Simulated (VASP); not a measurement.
Level of theory: PBE GGA, VASP's PBE PAW potentials (set 64) (plane waves; VASP).

A VASP calculation is set up with these files.

### POSCAR
```
Y(001) slab
52.1240420
  0.0701581725   0.0000000000   0.0000000000
 -0.0350790862   0.0607587650   0.0000000000
  0.0000000000   0.0000000000   0.4999999974
Y
4
Direct
  0.6666670000   0.3333330000   0.4448622421
  0.3333330000   0.6666670000   0.3382162984
  0.6666670000   0.3333330000   0.6617837016
  0.3333330000   0.6666670000   0.5551377579
```

**INCAR**
```
! general
SYSTEM  = Y(001) slab
PREC    = Normal
ENCUT   = 400
LREAL   = .FALSE.
LASPH   = .TRUE.   ! aspherical one-centre terms

! electronic loop
EDIFF   = 1E-6   ! SCF stop (eV)
NELM    = 100   ! most electronic steps
NELMIN  = 4
ALGO    = Normal   ! blocked Davidson
LMAXMIX = 4   ! l cut-off of mixed one-centre charges

! smearing
ISMEAR  = 1
SIGMA   = 0.1   ! width (eV)

! functional
GGA     = PE   ! PBE

! output
LWAVE   = .FALSE.
LCHARG  = .FALSE.
LORBIT  = 11   ! lm-projected
LVHAR   = .TRUE.

! other
LDIPOL  = .TRUE.
IDIPOL  = 3
DIPOL   = 0.5 0.5 0.5
```

File KPOINTS:
```
Regular mesh
0
G
  9 9 1
```

POTCAR, in this order: Y_sv (PBE.64 set). Program: vasp_std. Read from the step before: WAVECAR.

The run wrote:

### OSZICAR
```
       N       E                     dE             d eps       ncg     rms          rms(c)
DAV:   1    -0.242831217289E+02   -0.24283E+02   -0.27191E-03   862   0.115E-01    0.453E-01
DAV:   2    -0.242882167450E+02   -0.50950E-02   -0.44462E-02   862   0.466E-01    0.167E+00
DAV:   3    -0.242825384094E+02    0.56783E-02   -0.22761E-02   860   0.325E-01    0.117E-01
DAV:   4    -0.242825695767E+02   -0.31167E-04   -0.42273E-04   838   0.581E-02    0.601E-02
DAV:   5    -0.242825691242E+02    0.45246E-06   -0.24909E-05   670   0.113E-02    0.374E-02
DAV:   6    -0.242825698677E+02   -0.74347E-06   -0.16461E-06   616   0.383E-03
   1 F= -.24282570E+02 E0= -.24282682E+02  d E =0.335724E-03
```

File OUTCAR:
```
------------------------ aborting loop because EDIFF is reached ----------------------------------------
  FORCE on cell =-STRESS in cart. coord.  units (eV):
  Direction    XX          YY          ZZ          XY          YZ          ZX
  --------------------------------------------------------------------------------------
  Total       -1.3418595     -1.3418597     -0.2150877     -0.0000000      0.0000000      0.0000000
  in kB       -7.1227246     -7.1227258     -1.1417071     -0.0000000      0.0000000      0.0000000
  external PRESSURE =      -5.1290525 kB  Pullay stress =       0.0000000 kB
  volume of cell :      301.84
      direct lattice vectors                 reciprocal lattice vectors
     3.656927530  0.000000000  0.000000000     0.273453601  0.157878496  0.000000000
    -1.828463765  3.166992417  0.000000000     0.000000000  0.315756992  0.000000000
     0.000000000  0.000000000 26.062020866     0.000000000  0.000000000  0.038370010
 POSITION                                       TOTAL-FORCE (eV/Angst)
 -----------------------------------------------------------------------------------
      1.82847      1.05566     11.59401        -0.000000      0.000000      0.009216
     -0.00000      2.11133      8.81460        -0.000000      0.000000      0.016199
      1.82847      1.05566     17.24742         0.000000     -0.000000     -0.016199
     -0.00000      2.11133     14.46801         0.000000     -0.000000     -0.009216
 -----------------------------------------------------------------------------------
    total drift:                                0.000000     -0.000000      0.000000
  FREE ENERGIE OF THE ION-ELECTRON SYSTEM (eV)
  ---------------------------------------------------
  free  energy   TOTEN  =       -24.2825698677 eV

  energy  without entropy=      -24.2829055915  energy(sigma->0) =      -24.28268178

 total charge

# of ion       s       p       d       f       tot
--------------------------------------------------
    1        2.276   6.233   0.918   0.006   9.433
    2        2.295   6.132   0.903   0.005   9.335
    3        2.295   6.132   0.903   0.005   9.335
    4        2.276   6.233   0.918   0.006   9.433
--------------------------------------------------
tot          9.143  24.729   3.642   0.023  37.536
```
(Selected blocks of OUTCAR.)

File OUTCAR:
```
 val. band max:       -0.3934858821   @ k =   0.2222  -0.0000   0.0000

 cond. band min:      -0.3564375257   @ k =   0.3333   0.0000   0.0000


 Fermi energy:        -0.3664347912

 k-point     1 :       0.0000    0.0000    0.0000
  band No.  band energies     occupation
      1     -43.4946      2.00000
      2     -43.4946      2.00000
      3     -42.9042      2.00000
      4     -42.8696      2.00000
      5     -23.5798      2.00000
      6     -23.5641      2.00000
      7     -23.2615      2.00000
      8     -23.2615      2.00000
      9     -23.2614      2.00000
     10     -23.2614      2.00000
     11     -23.0146      2.00000
     12     -22.7442      2.00000
     13     -22.6998      2.00000
     14     -22.6998      2.00000
     15     -22.6572      2.00000
     16     -22.6572      2.00000
     17      -4.7599      2.00000
     18      -4.1532      2.00000
     19      -3.2230      2.00000
     20      -2.3942      2.00000
     21      -0.2335     -0.06799
     22      -0.2053     -0.04506
     23       0.5056     -0.00000
     24       0.9210     -0.00000
     25       1.1428     -0.00000
     26       1.1428     -0.00000

 k-point     2 :       0.1111   -0.0000    0.0000
  band No.  band energies     occupation
      1     -43.4907      2.00000
      2     -43.4907      2.00000
      3     -42.8994      2.00000
      4     -42.8667      2.00000
      5     -23.5697      2.00000
      6     -23.5571      2.00000
      7     -23.3071      2.00000
      8     -23.3053      2.00000
      9     -23.2715      2.00000
     10     -23.2714      2.00000
     11     -23.0067      2.00000
     12     -22.7674      2.00000
     13     -22.7199      2.00000
     14     -22.7117      2.00000
     15     -22.6951      2.00000
     16     -22.6646      2.00000
     17      -4.5055      2.00000
     18      -3.9066      2.00000
     19      -2.9857      2.00000
     20      -2.1554      2.00000
     21      -0.2348     -0.06866
     22      -0.1647     -0.01511
...
```

The cell is a thin slab with vacuum, built from Y (hcp): (001) face.
